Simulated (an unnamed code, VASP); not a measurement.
# AlP in two plane-wave programs, part 2 of 3

Wanted: the spread between two codes on one cell, functional and k mesh. The cell is taken from a series of runs on this material, whose earlier steps may have relaxed, scaled, displaced or heated it; both programs get it as it stands.

VASP 6.6.1 and the unnamed code.

So far: The structure; the unnamed code: zone-centre phonons, PBE, pair 1.

## Step 3: VASP: zone-centre phonons, PBE, pair 1

Level of this step: PBE; plane waves and PAW (Al, P) (VASP).

The same cell, functional and mesh now go to VASP, with its own data sets.

Lines of VASP's logs that name or quote its potential files are left out.

The input, INCAR:

```
SYSTEM = AlP
PREC = Accurate
ENCUT = 500
EDIFF = 1E-08
NELM = 120
ISMEAR = 0
SIGMA = 0.01
LREAL = .FALSE.
ALGO = Normal
GGA = PE
NBANDS = 10
LORBIT = 11
LWAVE = .FALSE.
LCHARG = .FALSE.
ISIF = 2
IBRION = 8
LASPH = .TRUE.
GGA_COMPAT = .FALSE.
EFERMI = MIDGAP
NELMDL = -8
KPAR = 2
```

The input, POSCAR:

```
AlP
1.0
    4.0573723300      0.0000000000      0.0000000000
   -2.0286861650      3.4114441847      0.0000000000
    0.0000000000      0.0000000000     24.4000000000
Al P
1 1
Direct
    0.3317261521      0.6634523042      0.4098360656
    0.6682738479      0.3365476958      0.4098360656
```

The input, KPOINTS:

```
Automatic mesh
0
Gamma
9 9 1
0 0 0
```

The projector-augmented-wave data sets are Al and P (PBE family, release 64).

Launch:

```
mpirun -np 2 vasp_std
```

Numbers of over 12 decimals in the logs are rounded to 6 here.

The log of the run:

```text
[banner, memory and clock lines left out]
running    2 mpi-ranks, on    1 nodes
 distrk:  each k-point on    1 cores,    2 groups
 distr:  one band on    1 cores,    1 groups

 POSCAR found type information on POSCAR AlP
 POSCAR found :  2 types and       2 ions
 LDA part: xc-table for (Slater+PW92), standard interpolation
 POSCAR, INCAR and KPOINTS ok, starting setup
 FFT: planning ... GRIDC
 FFT: planning ... GRID_SOFT
 FFT: planning ... GRID
 WAVECAR not read
 entering main loop
       N       E                     dE             d eps       ncg     rms          rms(c)
DAV:   1     0.425337783548E+02    0.42534E+02   -0.21084E+03   500   0.471E+02
DAV:   2    -0.447261707547E+01   -0.47006E+02   -0.42603E+02   726   0.772E+01
DAV:   3    -0.984028220521E+01   -0.53677E+01   -0.53604E+01   694   0.334E+01
DAV:   4    -0.995019042996E+01   -0.10991E+00   -0.10987E+00   764   0.596E+00
DAV:   5    -0.995091994692E+01   -0.72952E-03   -0.72948E-03   764   0.521E-01
DAV:   6    -0.995092812529E+01   -0.81784E-05   -0.81783E-05   794   0.532E-02
DAV:   7    -0.995092821171E+01   -0.86423E-07   -0.86451E-07   794   0.546E-03
DAV:   8    -0.995092821365E+01   -0.19354E-08   -0.19181E-08   782   0.671E-04    0.447E+00
DAV:   9    -0.938410499961E+01    0.56682E+00   -0.14766E+00   618   0.428E+00    0.273E+00
DAV:  10    -0.931272772591E+01    0.71377E-01   -0.37921E-01   722   0.237E+00    0.145E+00
DAV:  11    -0.930408072381E+01    0.86470E-02   -0.46073E-02   802   0.977E-01    0.506E-01
DAV:  12    -0.930397210268E+01    0.10862E-03   -0.33559E-03   708   0.267E-01    0.153E-01
DAV:  13    -0.930266787203E+01    0.13042E-02   -0.16440E-03   748   0.167E-01    0.594E-02
DAV:  14    -0.930272076539E+01   -0.52893E-04   -0.92346E-05   710   0.430E-02    0.296E-02
[...]
DAV:  21    -0.930405883418E+01   -0.31610E-04   -0.19557E-06   712   0.403E-03    0.839E-04
DAV:  22    -0.930406280757E+01   -0.39734E-05   -0.47325E-08   796   0.910E-04    0.406E-04
DAV:  23    -0.930406785856E+01   -0.50510E-05   -0.11672E-07   654   0.103E-03    0.106E-04
DAV:  24    -0.930406919729E+01   -0.13387E-05   -0.34280E-08   746   0.470E-04    0.123E-04
DAV:  25    -0.930406960021E+01   -0.40292E-06   -0.79614E-09   664   0.247E-04    0.114E-04
DAV:  26    -0.930406962919E+01   -0.28978E-07   -0.18888E-10   756   0.635E-05    0.356E-05
DAV:  27    -0.930406964083E+01   -0.11645E-07   -0.35647E-11   598   0.366E-05    0.220E-05
DAV:  28    -0.930406964426E+01   -0.34287E-08    0.31206E-11   700   0.195E-05
   1 F= -.93040696E+01 E0= -.93040696E+01  d E =0.000000E+00
 Linear response reoptimize wavefunctions to high precision
DAV:   1    -0.930406964458E+01   -0.31662E-09    0.55092E-11   672   0.574E-06
DAV:   2    -0.930406964459E+01   -0.62528E-11    0.55374E-11   714   0.108E-06
 Linear response DOF=           6
 Linear response progress:
  Degree of freedom:   1/  6
       N       E                     dE             d eps       ncg     rms          rms(c)
RMM:   1    -0.765938018711E-02   -0.76594E-02    0.10083E-02  1921   0.634E-01
RMM:   2    -0.686199596608E-02    0.79738E-03   -0.68462E-04  1365   0.160E-01    0.849E-02
RMM:   3    -0.674923136873E-02    0.11276E-03   -0.12176E-04  1288   0.556E-02    0.478E-02
RMM:   4    -0.673418672022E-02    0.15045E-04   -0.95111E-05  1374   0.493E-02    0.947E-03
RMM:   5    -0.671172076356E-02    0.22466E-04   -0.91147E-06  1394   0.165E-02    0.170E-03
RMM:   6    -0.670782452741E-02    0.38962E-05   -0.33833E-07  1483   0.371E-03    0.111E-03
RMM:   7    -0.670346790811E-02    0.43566E-05   -0.79944E-08  1392   0.184E-03    0.164E-04
RMM:   8    -0.670326996875E-02    0.19794E-06   -0.12308E-09  1593   0.386E-04    0.103E-04
RMM:   9    -0.670308226002E-02    0.18771E-06   -0.14038E-09  1449   0.150E-04    0.440E-05
RMM:  10    -0.670305754286E-02    0.24717E-07   -0.39096E-10  1459   0.880E-05    0.862E-06
RMM:  11    -0.670299734534E-02    0.60198E-07    0.69184E-10  1527   0.302E-05    0.412E-06
RMM:  12    -0.670300677277E-02   -0.94274E-08    0.13841E-09  1657   0.115E-05    0.127E-06
 first order change of Fermi-energy   0.25518E-03
 force on displaced ion       1 direction 1 : -12.556   0.004   0.000
 Linear response progress:
  Degree of freedom:   2/  6
       N       E                     dE             d eps       ncg     rms          rms(c)
RMM:   1    -0.739323829039E-02   -0.73932E-02    0.98505E-03  1161   0.622E-01
RMM:   2    -0.673333402987E-02    0.65990E-03   -0.68204E-04   839   0.157E-01    0.835E-02
RMM:   3    -0.661685818756E-02    0.11648E-03   -0.11829E-04   796   0.550E-02    0.475E-02
RMM:   4    -0.659427619345E-02    0.22582E-04   -0.94013E-05   856   0.492E-02    0.929E-03
RMM:   5    -0.657139587040E-02    0.22880E-04   -0.84303E-06   871   0.161E-02    0.175E-03
RMM:   6    -0.656701193761E-02    0.43839E-05   -0.33946E-07   908   0.372E-03    0.111E-03
RMM:   7    -0.656229128928E-02    0.47206E-05   -0.11685E-07   902   0.186E-03    0.181E-04
RMM:   8    -0.656201075858E-02    0.28053E-06   -0.51881E-09   979   0.401E-04    0.102E-04
RMM:   9    -0.656181329941E-02    0.19746E-06   -0.69234E-10   927   0.158E-04    0.448E-05
RMM:  10    -0.656178046589E-02    0.32834E-07   -0.23597E-10   964   0.909E-05    0.131E-05
RMM:  11    -0.656171375304E-02    0.66713E-07    0.41456E-11  1014   0.423E-05    0.813E-06
[...]
Degree of freedom:   3/  6
       N       E                     dE             d eps       ncg     rms          rms(c)
RMM:   1    -0.111169712457E-01   -0.11117E-01    0.75693E-03  1059   0.483E-01
RMM:   2    -0.112578435330E-01   -0.14087E-03   -0.36273E-04   857   0.117E-01    0.631E-02
RMM:   3    -0.111093308165E-01    0.14851E-03   -0.37856E-05   854   0.365E-02    0.356E-02
RMM:   4    -0.109243230780E-01    0.18501E-03   -0.28153E-05   940   0.310E-02    0.675E-03
RMM:   5    -0.108600644928E-01    0.64259E-04   -0.62428E-06   925   0.126E-02    0.273E-03
RMM:   6    -0.108506584180E-01    0.94061E-05   -0.97090E-07   974   0.401E-03    0.180E-03
RMM:   7    -0.108550605894E-01   -0.44022E-05   -0.71338E-07  1004   0.371E-03    0.753E-04
RMM:   8    -0.108553099306E-01   -0.24934E-06   -0.22854E-07   982   0.140E-03    0.518E-04
RMM:   9    -0.108616448083E-01   -0.63349E-05   -0.32763E-07  1026   0.160E-03    0.193E-04
RMM:  10    -0.108615196547E-01    0.12515E-06   -0.22193E-07  1063   0.103E-03    0.869E-05
RMM:  11    -0.108620641187E-01   -0.54446E-06   -0.28463E-08  1055   0.382E-04    0.557E-05
RMM:  12    -0.108619615294E-01    0.10259E-06   -0.50395E-08  1087   0.444E-04    0.292E-05
RMM:  13    -0.108620297685E-01   -0.68239E-07   -0.54352E-10  1048   0.624E-05    0.196E-05
RMM:  14    -0.108620660235E-01   -0.36255E-07   -0.33389E-09  1066   0.120E-04    0.173E-05
RMM:  15    -0.108620182700E-01    0.47753E-07   -0.11423E-09  1041   0.402E-05    0.608E-06
RMM:  16    -0.108620230571E-01   -0.47871E-08   -0.27456E-10  1061   0.406E-05    0.239E-06
 first order change of Fermi-energy  -0.88333E-05
 force on displaced ion       1 direction 3 :   0.000  -0.000  -0.364
 Linear response progress:
  Degree of freedom:   4/  6
       N       E                     dE             d eps       ncg     rms          rms(c)
RMM:   1    -0.499401706672E-01   -0.49940E-01    0.69077E-02  1838   0.149E+00
RMM:   2    -0.502739352250E-01   -0.33376E-03   -0.18136E-03  1362   0.276E-01    0.139E-01
RMM:   3    -0.504918849138E-01   -0.21795E-03   -0.46707E-04  1211   0.103E-01    0.671E-02
RMM:   4    -0.509519241851E-01   -0.46004E-03   -0.25379E-04  1299   0.674E-02    0.177E-02
RMM:   5    -0.510052158688E-01   -0.53292E-04   -0.14211E-05  1397   0.232E-02    0.872E-03
RMM:   6    -0.509913997153E-01    0.13816E-04   -0.54163E-07  1501   0.502E-03    0.684E-03
RMM:   7    -0.509963095998E-01   -0.49099E-05   -0.16608E-07  1380   0.258E-03    0.685E-04
RMM:   8    -0.510006070306E-01   -0.42974E-05   -0.35479E-08  1452   0.860E-04    0.306E-04
RMM:   9    -0.510009756096E-01   -0.36858E-06   -0.13220E-08  1400   0.426E-04    0.126E-04
RMM:  10    -0.510012708291E-01   -0.29522E-06   -0.34587E-09  1626   0.988E-05    0.225E-05
RMM:  11    -0.510013717480E-01   -0.10092E-06   -0.38639E-09  1466   0.385E-05    0.194E-05
RMM:  12    -0.510013219062E-01    0.49842E-07   -0.14180E-08  1699   0.192E-05    0.390E-06
RMM:  13    -0.510013259913E-01   -0.40852E-08   -0.14763E-08  1513   0.152E-05    0.207E-06
 first order change of Fermi-energy  -0.41161E-03
 force on displaced ion       2 direction 1 : -12.550   0.008   0.000
 Linear response progress:
  Degree of freedom:   5/  6
       N       E                     dE             d eps       ncg     rms          rms(c)
RMM:   1    -0.495693282223E-01   -0.49569E-01    0.65567E-02  1134   0.148E+00
RMM:   2    -0.498500197303E-01   -0.28069E-03   -0.16759E-03   824   0.269E-01    0.134E-01
RMM:   3    -0.500877736273E-01   -0.23775E-03   -0.40434E-04   760   0.975E-02    0.657E-02
RMM:   4    -0.505469451219E-01   -0.45917E-03   -0.22365E-04   795   0.644E-02    0.173E-02
RMM:   5    -0.506041098162E-01   -0.57165E-04   -0.12898E-05   880   0.224E-02    0.860E-03
RMM:   6    -0.505906246186E-01    0.13485E-04   -0.50112E-07   955   0.475E-03    0.684E-03
RMM:   7    -0.505937759980E-01   -0.31514E-05   -0.19109E-07   905   0.242E-03    0.643E-04
RMM:   8    -0.505984315493E-01   -0.46556E-05   -0.45861E-08   924   0.883E-04    0.296E-04
RMM:   9    -0.505988952439E-01   -0.46369E-06   -0.50441E-09   939   0.418E-04    0.111E-04
RMM:  10    -0.505991846161E-01   -0.28937E-06   -0.18108E-09   983   0.106E-04    0.243E-05
RMM:  11    -0.505992260657E-01   -0.41450E-07   -0.10099E-08   985   0.443E-05    0.105E-05
RMM:  12    -0.505992059082E-01    0.20157E-07   -0.61740E-08  1022   0.344E-05    0.594E-06
RMM:  13    -0.505992302211E-01   -0.24313E-07   -0.44048E-08  1040   0.449E-05    0.876E-06
RMM:  14    -0.505992100015E-01    0.20220E-07   -0.12531E-07  1067   0.294E-05    0.629E-06
RMM:  15    -0.505992066722E-01    0.33293E-08   -0.87937E-08  1048   0.219E-05    0.207E-06
 first order change of Fermi-energy  -0.78267E-02
 force on displaced ion       2 direction 2 :   0.000 -12.926   0.000
 Linear response progress:
  Degree of freedom:   6/  6
       N       E                     dE             d eps       ncg     rms          rms(c)
RMM:   1    -0.661776449550E-01   -0.66178E-01    0.53471E-02   944   0.139E+00
RMM:   2    -0.665813811973E-01   -0.40374E-03   -0.25583E-03   824   0.293E-01    0.497E-02
RMM:   3    -0.666687690618E-01   -0.87388E-04   -0.27780E-04   919   0.791E-02    0.339E-02
RMM:   4    -0.667206741631E-01   -0.51905E-04   -0.42886E-05   957   0.260E-02    0.210E-02
RMM:   5    -0.667192694930E-01    0.14047E-05   -0.50356E-06   904   0.120E-02    0.442E-03
RMM:   6    -0.667149714688E-01    0.42980E-05   -0.22142E-07   918   0.263E-03    0.191E-03
RMM:   7    -0.667139437143E-01    0.10278E-05   -0.29774E-07  1014   0.209E-03    0.806E-04
RMM:   8    -0.667124256707E-01    0.15180E-05   -0.35714E-08   994   0.542E-04    0.356E-04
RMM:   9    -0.667051981400E-01    0.72275E-05   -0.30322E-07   992   0.161E-03    0.152E-04
RMM:  10    -0.667060290109E-01   -0.83087E-06   -0.30174E-08   969   0.397E-04    0.989E-05
RMM:  11    -0.667059119701E-01    0.11704E-06   -0.82405E-08  1015   0.589E-04    0.623E-05
RMM:  12    -0.667058740071E-01    0.37963E-07   -0.61587E-10  1040   0.192E-04    0.297E-05
RMM:  13    -0.667055885378E-01    0.28547E-06    0.76897E-09  1052   0.173E-04    0.252E-05
RMM:  14    -0.667056882605E-01   -0.99723E-07    0.30936E-08  1049   0.632E-05    0.733E-06
RMM:  15    -0.667056486394E-01    0.39621E-07    0.39889E-08  1051   0.370E-05    0.545E-06
RMM:  16    -0.667056529028E-01   -0.42634E-08    0.28712E-09  1023   0.212E-05    0.187E-06
 first order change of Fermi-energy  -0.10497E-04
 force on displaced ion       2 direction 3 :   0.000   0.001  -0.367
 Linear response finished
```

From OUTCAR (step 3):

```text
ion  position               nearest neighbor table
   1  0.332  0.663  0.410-   2 2.30   2 2.32   2 2.32
   2  0.668  0.337  0.410-   1 2.30   1 2.32   1 2.32

  LATTYP: Found a base centered orthorhombic cell.
 ALAT       =     4.0573723300
 B/A-ratio  =     1.6816027257
 C/A-ratio  =     6.0137443684

 Subroutine GETGRP returns: Found  4 space group operations
 (whereof  2 operations were pure point group operations)

The static configuration has the point symmetry C_1h.
 The point group associated with its full space group is C_2v.

 Found     25 irreducible k-points:

   k-points           NKPTS =     25   k-points in BZ     NKDIM =     25   number of bands    NBANDS=     10

   dimension x,y,z NGX =    30 NGY =   30 NGZ =  180
   dimension x,y,z NGXF=    60 NGYF=   60 NGZF=  360

   ENCUT  =  500.0 eV  36.75 Ry    6.06 a.u.   7.40  7.24 44.49*2*pi/ulx,y,z

   NELECT =       8.0000    total number of electrons

 k-points in reciprocal lattice and weights: Automatic mesh
   0.00000000  0.00000000  0.00000000       0.012
   0.11111111 -0.00000000  0.00000000       0.049
   0.22222222 -0.00000000  0.00000000       0.049
   0.33333333  0.00000000  0.00000000       0.049
   0.44444444 -0.00000000  0.00000000       0.049
   0.00000000  0.11111111  0.00000000       0.025
   0.11111111  0.11111111  0.00000000       0.049
   0.22222222  0.11111111  0.00000000       0.049
   0.33333333  0.11111111  0.00000000       0.049
[...]
0.00000000  0.44444444  0.00000000       0.025
   0.11111111  0.44444444  0.00000000       0.025

 average (electrostatic) potential at core
       1 -84.3605       2 -91.3514

  Total       -1.8194275     -0.8228788     -0.0049012      0.0000000      0.0000000      0.0000000
  in kB       -8.6312240     -3.9036734     -0.0232509      0.0000000      0.0000000      0.0000000
  external PRESSURE =      -4.1860494 kB  Pullay stress =       0.0000000 kB

  energy-cutoff  :      500.00
  volume of cell :      337.73
      direct lattice vectors                 reciprocal lattice vectors
     4.057372330  0.000000000  0.000000000     0.246464933  0.146565493  0.000000000
    -2.028686165  3.411444185  0.000000000     0.000000000  0.293130987  0.000000000
     0.000000000  0.000000000 24.400000000     0.000000000  0.000000000  0.040983607

 POSITION                                       TOTAL-FORCE (eV/Angst)
 -----------------------------------------------------------------------------------
      0.00000      2.26333     10.00000         0.000000      0.000221      0.000000
      2.02869      1.14811     10.00000        -0.000000     -0.000221      0.000000
 -----------------------------------------------------------------------------------
    total drift:                                0.000000     -0.000085      0.000002

 Eigenvectors and eigenvalues of the dynamical matrix
 ----------------------------------------------------

   1 f  =   14.800249 THz    92.992709 2PiTHz  493.683176 cm-1    61.208885 meV
             X         Y         Z           dx          dy          dz
      0.000000  2.263331 10.000000     0.000000    0.731010    0.000000
      2.028686  1.148114 10.000000     0.000000   -0.682367    0.000000

   2 f  =   14.586427 THz    91.649221 2PiTHz  486.550817 cm-1    60.324586 meV
             X         Y         Z           dx          dy          dz
      0.000000  2.263331 10.000000    -0.731138    0.000000    0.000000
      2.028686  1.148114 10.000000     0.682230   -0.000000    0.000000

   3 f  =    2.487854 THz    15.631648 2PiTHz   82.985878 cm-1    10.288933 meV
             X         Y         Z           dx          dy          dz
      0.000000  2.263331 10.000000     0.000000    0.000000    0.729899
      2.028686  1.148114 10.000000     0.000000    0.000000   -0.683555

   4 f/i=    0.001097 THz     0.006896 2PiTHz    0.036608 cm-1     0.004539 meV
             X         Y         Z           dx          dy          dz
      0.000000  2.263331 10.000000     0.000000   -0.682367    0.000000
      2.028686  1.148114 10.000000     0.000000   -0.731010    0.000000

   5 f/i=    0.001653 THz     0.010385 2PiTHz    0.055135 cm-1     0.006836 meV
             X         Y         Z           dx          dy          dz
      0.000000  2.263331 10.000000     0.682230    0.000000    0.000000
      2.028686  1.148114 10.000000     0.731138    0.000000    0.000000

   6 f/i=    0.004229 THz     0.026572 2PiTHz    0.141067 cm-1     0.017490 meV
             X         Y         Z           dx          dy          dz
      0.000000  2.263331 10.000000     0.000000    0.000000   -0.683555
      2.028686  1.148114 10.000000     0.000000    0.000000   -0.729899

 ELASTIC MODULI CONTR FROM IONIC RELAXATION (kBar)
 Direction    XX          YY          ZZ          XY          YZ          ZX
 --------------------------------------------------------------------------------
 XX         -26.8766     33.7166     -0.0033      0.0000      0.0000      0.0000
 YY          33.7166    -42.2973      0.0041     -0.0000      0.0000      0.0000
 ZZ          -0.0033      0.0041     -0.0000      0.0000      0.0000      0.0000
 XY           0.0000     -0.0000      0.0000    -25.2194      0.0000      0.0000
 YZ           0.0000      0.0000      0.0000      0.0000     -0.0001      0.0000
 ZX           0.0000      0.0000      0.0000      0.0000      0.0000      0.0000
 --------------------------------------------------------------------------------
```

## Step 4: Side by side

Known differences besides the potentials themselves: fixed occupations in the unnamed code, narrow Gaussian smearing in VASP; the unnamed code cuts the interaction across the vacuum, VASP repeats the sheet without a dipole correction; the cutoff is 420 eV in the unnamed code and 500 eV in VASP. Total energies have different zeros and are not compared.

Compared:

```tsv
quantity	unnamed code	VASP	difference
optical mode 1 (cm⁻¹)	86.7	83.0	+4.52 %
optical mode 2 (cm⁻¹)	487.3	486.6	+0.16 %
optical mode 3 (cm⁻¹)	494.3	493.7	+0.12 %
```

Modes are paired by rising frequency, not by their patterns, so a pair may set unlike modes beside each other; they are those without the splitting of longitudinal modes. Where the cell holds vacuum, a pressure given here is an average over it and none of the material.

(Continued in part 3 of 3.)

[Lines on the potential files, build, host, timing and source positions are cut from VASP's logs without a mark.]

[Logs are printed without paths, hosts, clocks, repeated set-up lines and the standing remarks that a program may print on its own settings, such as how far it seeks lower states.]

[Hosts, paths, dates, database ids (printed as entryN), source tags and the programs' standing remarks are cut or masked in the printed files.]

[VASP runs that did not converge can be left out without a line of their own.]
